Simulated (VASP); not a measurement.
Method: optB88-vdW, VASP's PBE PAW potentials (set 64) (plane waves; VASP).

VASP input:

**POSCAR**
```
PbI2
1
    2.2769073594    -3.9437193919     0.0000000000
    2.2769073594     3.9437193919     0.0000000000
    0.0000000000     0.0000000000     6.9819949209
Pb I
1 2
Direct
  0.0000000000   0.0000000000   0.0000000000
  0.3333330000   0.6666670000   0.2689724289
  0.6666670000   0.3333330000   0.7310275711
```

**KPOINTS**
```
kpoints
0
Gamma
6 6 3
0 0 0
```

### INCAR
```
# general
SYSTEM    =  PbI2
PREC      =  Accurate
ENCUT     =  520
LREAL     =  .FALSE.
LASPH     =  .TRUE.

# electronic loop
EDIFF     =  1E-7
NELM      =  100
ALGO      =  Normal
LMAXMIX   =  4

# smearing
ISMEAR    =  0
SIGMA     =  0.05

# functional
GGA       =  BO
LUSE_VDW  =  .TRUE.
AGGAC     =  0.0
PARAM1    =  0.1833333333
PARAM2    =  0.22

# ions
IBRION    =  2
NSW       =  30
ISIF      =  4
EDIFFG    =  -0.01

# output
LWAVE     =  .FALSE.
LCHARG    =  .FALSE.
```

POTCAR, in this order: Pb_d I (PBE.64 set). Program: vasp_std.

The resulting files:

OSZICAR:
```
       N       E                     dE             d eps       ncg     rms          rms(c)
DAV:   1     0.247666164609E+03    0.24767E+03   -0.11982E+04   612   0.138E+03
DAV:   2     0.193904115746E+02   -0.22828E+03   -0.22360E+03   724   0.332E+02
DAV:   3    -0.922503588034E+00   -0.20313E+02   -0.20081E+02   750   0.106E+02
DAV:   4    -0.169634298129E+01   -0.77384E+00   -0.77243E+00   842   0.258E+01
DAV:   5    -0.171049426115E+01   -0.14151E-01   -0.14150E-01   738   0.274E+00    0.336E+00
DAV:   6    -0.150174447258E+01    0.20875E+00   -0.56028E-01   786   0.496E+00    0.223E+00
DAV:   7    -0.149837245073E+01    0.33720E-02   -0.18201E-01   754   0.213E+00    0.106E+00
DAV:   8    -0.150108078814E+01   -0.27083E-02   -0.21220E-02   648   0.140E+00    0.207E-01
DAV:   9    -0.150117574419E+01   -0.94956E-04   -0.33443E-03   658   0.449E-01    0.839E-02
DAV:  10    -0.150131918993E+01   -0.14345E-03   -0.39136E-04   636   0.161E-01    0.311E-02
DAV:  11    -0.150134029070E+01   -0.21101E-04   -0.44474E-05   676   0.458E-02    0.123E-02
DAV:  12    -0.150134099914E+01   -0.70844E-06   -0.11567E-05   722   0.212E-02    0.377E-03
DAV:  13    -0.150134094339E+01    0.55749E-07   -0.72159E-07   704   0.508E-03
   1 F= -.15013409E+01 E0= -.15013409E+01  d E =-.150134E+01
       N       E                     dE             d eps       ncg     rms          rms(c)
DAV:   1    -0.150316679071E+01   -0.18258E-02   -0.90215E-02   620   0.140E+00    0.915E-02
DAV:   2    -0.150350755285E+01   -0.34076E-03   -0.39620E-03   654   0.388E-01    0.362E-02
DAV:   3    -0.150350024222E+01    0.73106E-05   -0.75640E-05   722   0.757E-02    0.293E-02
DAV:   4    -0.150349256715E+01    0.76751E-05   -0.10579E-05   782   0.350E-02    0.100E-02
DAV:   5    -0.150349133681E+01    0.12303E-05   -0.40032E-06   870   0.194E-02    0.477E-03
DAV:   6    -0.150349131755E+01    0.19259E-07   -0.21439E-07   438   0.386E-03
   2 F= -.15034913E+01 E0= -.15034913E+01  d E =-.215037E-02
       N       E                     dE             d eps       ncg     rms          rms(c)
DAV:   1    -0.150381524576E+01   -0.32391E-03   -0.81153E-01   614   0.420E+00    0.273E-01
DAV:   2    -0.150693812720E+01   -0.31229E-02   -0.36212E-02   656   0.116E+00    0.112E-01
DAV:   3    -0.150687244105E+01    0.65686E-04   -0.69051E-04   728   0.225E-01    0.920E-02
DAV:   4    -0.150680704337E+01    0.65398E-04   -0.94109E-05   792   0.986E-02    0.323E-02
DAV:   5    -0.150679743004E+01    0.96133E-05   -0.37368E-05   888   0.593E-02    0.136E-02
DAV:   6    -0.150679755546E+01   -0.12541E-06   -0.25974E-06   656   0.123E-02    0.113E-02
DAV:   7    -0.150679758460E+01   -0.29142E-07   -0.28538E-07   550   0.391E-03
   3 F= -.15067976E+01 E0= -.15067976E+01  d E =-.545664E-02
       N       E                     dE             d eps       ncg     rms          rms(c)
DAV:   1    -0.150677672465E+01    0.20831E-04   -0.29619E-02   612   0.802E-01    0.507E-02
DAV:   2    -0.150688842748E+01   -0.11170E-03   -0.12947E-03   656   0.223E-01    0.220E-02
DAV:   3    -0.150688597534E+01    0.24521E-05   -0.24537E-05   734   0.428E-02    0.180E-02
DAV:   4    -0.150688315869E+01    0.28166E-05   -0.35973E-06   776   0.201E-02    0.619E-03
DAV:   5    -0.150688264819E+01    0.51050E-06   -0.13670E-06   848   0.110E-02    0.278E-03
DAV:   6    -0.150688263385E+01    0.14344E-07   -0.66722E-08   328   0.228E-03
   4 F= -.15068826E+01 E0= -.15068826E+01  d E =-.554169E-02
       N       E                     dE             d eps       ncg     rms          rms(c)
DAV:   1    -0.150721489594E+01   -0.33225E-03   -0.17986E-02   612   0.959E-01    0.879E-02
DAV:   2    -0.150706362367E+01    0.15127E-03   -0.69856E-04   802   0.282E-01    0.515E-02
DAV:   3    -0.150697521665E+01    0.88407E-04   -0.11909E-04   776   0.131E-01    0.216E-02
DAV:   4    -0.150696591996E+01    0.92967E-05   -0.29174E-05   822   0.617E-02    0.475E-03
DAV:   5    -0.150696608072E+01   -0.16076E-06   -0.22684E-06   880   0.138E-02    0.273E-03
DAV:   6    -0.150696616142E+01   -0.80700E-07   -0.13264E-07   388   0.348E-03
   5 F= -.15069662E+01 E0= -.15069662E+01  d E =-.835276E-04
       N       E                     dE             d eps       ncg     rms          rms(c)
DAV:   1    -0.150777442486E+01   -0.80834E-03   -0.54223E-02   612   0.166E+00    0.152E-01
DAV:   2    -0.150731982991E+01    0.45459E-03   -0.21097E-03   778   0.461E-01    0.894E-02
DAV:   3    -0.150705384603E+01    0.26598E-03   -0.35379E-04   752   0.210E-01    0.377E-02
DAV:   4    -0.150702575680E+01    0.28089E-04   -0.83749E-05   816   0.106E-01    0.847E-03
DAV:   5    -0.150702625586E+01   -0.49906E-06   -0.75241E-06   854   0.248E-02    0.485E-03
DAV:   6    -0.150702648105E+01   -0.22519E-06   -0.46782E-07   618   0.620E-03    0.156E-03
DAV:   7    -0.150702655462E+01   -0.73566E-07   -0.78097E-08   348   0.223E-03
   6 F= -.15070266E+01 E0= -.15070266E+01  d E =-.143921E-03
```

OUTCAR:
```
------------------------ aborting loop because EDIFF is reached ----------------------------------------
  FORCE on cell =-STRESS in cart. coord.  units (eV):
  Direction    XX          YY          ZZ          XY          YZ          ZX
  --------------------------------------------------------------------------------------
  Total        0.3206406      0.3206406      0.3018562      0.0000000      0.0000000      0.0000000
  in kB        4.0970212      4.0970216      3.8570011      0.0000000      0.0000000      0.0000000
  external PRESSURE =       4.0170146 kB  Pullay stress =       0.0000000 kB
  volume of cell :      125.39
      direct lattice vectors                 reciprocal lattice vectors
     2.278619647 -3.946685186  0.000000000     0.219431093 -0.126688595 -0.000000000
     2.278619647  3.946685186 -0.000000000     0.219431093  0.126688595 -0.000000000
     0.000000000  0.000000000  6.971505462    -0.000000000  0.000000000  0.143441041
  FREE ENERGIE OF THE ION-ELECTRON SYSTEM (eV)
  ---------------------------------------------------
  free  energy   TOTEN  =        -1.5070265546 eV

  energy  without entropy=       -1.5070265546  energy(sigma->0) =       -1.50702655

 reached required accuracy - stopping structural energy minimisation
```
(Selected blocks of OUTCAR.)

File CONTCAR:
```
PbI2
   1.00000000000000
     2.2786196473954137   -3.9466851864412291    0.0000000000000000
     2.2786196473954137    3.9466851864412291   -0.0000000000000000
     0.0000000000000000    0.0000000000000000    6.9715054618759877
  Pb              I
     1     2
Direct
     0.0000000000000000    0.0000000000000000    0.0000000000000000
     0.3333330000000032    0.6666669999999968    0.2741360688173072
     0.6666669999999968    0.3333330000000032    0.7258639311826928
```

The compound is PbI2 in the 1T layered structure. This cell is one point of a volume scan, at 0.97 of the reference volume. Symmetry was kept, so distortions that lower it aren't found.
